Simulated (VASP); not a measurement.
**A VASP 6.6.1 single-point calculation on KH**

INCAR

```
ISIF = 2
LCHARG = .FALSE.
ENCUT = 520
LWAVE = .FALSE.
GGA = PS
LREAL = .FALSE.
PREC = Normal
ISMEAR = -1
LASPH = .TRUE.
NBANDS = 12
IBRION = -1
NSW = 0
EDIFF = 1E-7
NELM = 120
SIGMA = 0.02
```

KPOINTS

```
KPOINTS created by Atomic Simulation Environment
0
Gamma
6 6 6
0 0 0
```

POSCAR

```
K  H
 1.0000000000000000
     0.0589000000000000    2.9249000000000001    2.7587000000000002
     2.8973000000000000    0.0307000000000000    2.7869000000000002
     2.9643999999999999    3.0200999999999998   -0.0363000000000000
 K   H
   1   1
Cartesian
  3.0877845399999999  5.9113468700000000  2.7634340700000002
  2.9724007599999998  3.1036842700000000  2.7020286300000000
```

The recommended PBE PAW datasets give the neutral cell 10 valence electrons.

Command

```
mpirun -np 1 vasp_std
```

OSZICAR

```
N       E                     dE             d eps       ncg     rms          rms(c)
DAV:   1     0.459815743532E+02    0.45982E+02   -0.44579E+03  2688   0.721E+02
DAV:   2    -0.343367043564E+01   -0.49415E+02   -0.48185E+02  3184   0.194E+02
DAV:   3    -0.529583489699E+01   -0.18622E+01   -0.18576E+01  4160   0.292E+01
DAV:   4    -0.535623442921E+01   -0.60400E-01   -0.60380E-01  3560   0.459E+00
DAV:   5    -0.535749976046E+01   -0.12653E-02   -0.12653E-02  4068   0.506E-01    0.397E+00
DAV:   6    -0.488991398012E+01    0.46759E+00   -0.40336E-01  3208   0.251E+00    0.290E+00
DAV:   7    -0.478867287084E+01    0.10124E+00   -0.36231E-01  3380   0.217E+00    0.134E+00
DAV:   8    -0.479846701688E+01   -0.97941E-02   -0.26721E-02  3144   0.955E-01    0.263E-01
DAV:   9    -0.480041763422E+01   -0.19506E-02   -0.33441E-03  3456   0.276E-01    0.187E-01
DAV:  10    -0.480041156364E+01    0.60706E-05   -0.19567E-04  3584   0.817E-02    0.370E-02
DAV:  11    -0.480042593959E+01   -0.14376E-04   -0.63098E-05  3312   0.308E-02    0.132E-02
DAV:  12    -0.480042515044E+01    0.78914E-06   -0.60629E-06  3472   0.137E-02    0.307E-03
DAV:  13    -0.480042526681E+01   -0.11636E-06   -0.32094E-07  3240   0.331E-03    0.176E-03
DAV:  14    -0.480042515996E+01    0.10685E-06   -0.73235E-08  3564   0.175E-03    0.135E-04
DAV:  15    -0.480042515223E+01    0.77224E-08   -0.43530E-09  1812   0.448E-04
   1 F= -.48004252E+01 E0= -.48004252E+01  d E =-.225399E-11
```

Standard output (part)

```
POSCAR found type information on POSCAR K H
 POSCAR found :  2 types and       2 ions
 LDA part: xc-table for (Slater+PW92), standard interpolation
 POSCAR, INCAR and KPOINTS ok, starting setup
 WAVECAR not read
 entering main loop
```

From OUTCAR

```
k-points           NKPTS =    112   k-points in BZ     NKDIM =    112   number of bands    NBANDS=     12

   NELECT =      10.0000    total number of electrons

   dimension x,y,z NGX =    24 NGY =   24 NGZ =   24
   dimension x,y,z NGXF=    48 NGYF=   48 NGZF=   48

  energy-cutoff  :      520.00
  volume of cell :       47.86
      direct lattice vectors                 reciprocal lattice vectors
     0.058900000  2.924900000  2.758700000    -0.175870635  0.174801502  0.180911976
     2.897300000  0.030700000  2.786900000     0.176286245 -0.170902310  0.177434628
     2.964400000  3.020100000 -0.036300000     0.168534828  0.163560739 -0.177012907

 k-points in reciprocal lattice and weights: KPOINTS created by Atomic Simulation Env
   0.00000000  0.00000000  0.00000000       0.005
   0.16666667 -0.00000000  0.00000000       0.009
   0.33333333 -0.00000000  0.00000000       0.009
   0.50000000  0.00000000  0.00000000       0.005
   0.00000000  0.16666667  0.00000000       0.009
   0.16666667  0.16666667 -0.00000000       0.009
   0.33333333  0.16666667  0.00000000       0.009
   0.50000000  0.16666667  0.00000000       0.009
   ...

 E-fermi :  -1.2560

 k-point     1 :       0.0000    0.0000    0.0000
  band No.  band energies     occupation
      1     -30.7026      2.00000
      2     -14.1468      2.00000
      3     -14.1348      2.00000
      4     -14.1141      2.00000
      5      -3.6537      2.00000
      6       5.4753      0.00000
      7       5.6442      0.00000
      8       5.9114      0.00000
      9       6.1139      0.00000
     10       7.1278      0.00000
     11       7.6584      0.00000
     12      10.4271      0.00000

 k-point     2 :       0.1667   -0.0000    0.0000
  band No.  band energies     occupation
      1     -30.6949      2.00000
      2     -14.2165      2.00000
      3     -14.1499      2.00000
      4     -14.1315      2.00000
      5      -3.2749      2.00000
      6       4.5698      0.00000
      7       5.5590      0.00000
      8       5.7148      0.00000
      9       6.1222      0.00000
     10       6.8059      0.00000
     11       7.2140      0.00000
     12      11.4100      0.00000

 k-point     3 :       0.3333   -0.0000    0.0000
  band No.  band energies     occupation
      1     -30.6795      2.00000
      2     -14.3715      2.00000
      3     -14.1738      2.00000
      4     -14.1499      2.00000
      5      -2.3490      2.00000
      6       2.5804      0.00000
      7       5.1136      0.00000
      8       5.6080      0.00000
      9       6.1840      0.00000
     10       7.5435      0.00000
     11       7.6782      0.00000
     12      10.7035      0.00000

 k-point     4 :       0.5000    0.0000    0.0000
  band No.  band energies     occupation
      1     -30.6717      2.00000
      2     -14.4465      2.00000
      3     -14.1855      2.00000
      4     -14.1585      2.00000
      5      -1.6868      2.00000
      6       1.5612      0.00000
      7       4.8393      0.00000
      8       5.3782      0.00000
      9       6.7009      0.00000
     10       8.4356      0.00000
     11       8.5097      0.00000
     12       9.1959      0.00000

 ...

  Total       -0.3467897     -0.3631501     -0.0950987     -0.1129542      0.0802795      0.0113199
  in kB      -11.6083347    -12.1559769     -3.1833056     -3.7809942      2.6872521      0.3789206
  external PRESSURE =      -8.9825391 kB  Pullay stress =       0.0000000 kB

 POSITION                                       TOTAL-FORCE (eV/Angst)
 -----------------------------------------------------------------------------------
      3.08778      5.91135      2.76343        -0.023453      0.054742     -0.083947
      2.97240      3.10368      2.70203         0.023453     -0.054742      0.083947
 -----------------------------------------------------------------------------------
    total drift:                               -0.000117     -0.000006      0.000023

  FREE ENERGIE OF THE ION-ELECTRON SYSTEM (eV)
  ---------------------------------------------------
  free  energy   TOTEN  =        -4.8004251522 eV

  energy  without entropy=       -4.8004251522  energy(sigma->0) =       -4.80042515
```

It converged. Results: gap between bands v and c on the k mesh 3.11 eV; least direct gap on the k mesh 3.25 eV; pressure -0.9 GPa; largest force 0.10 eV/Å. Band v is the last that the valence electrons fill when counted band by band, and c is the next.

On sound settings PBEsol gives a gap of 3.11 eV on its mesh and a pressure of -0.9 GPa for the intended cell.

The run took about 26 s on one core of a shared host (Intel Xeon Platinum 8488C) and held 0.18 GiB at most.
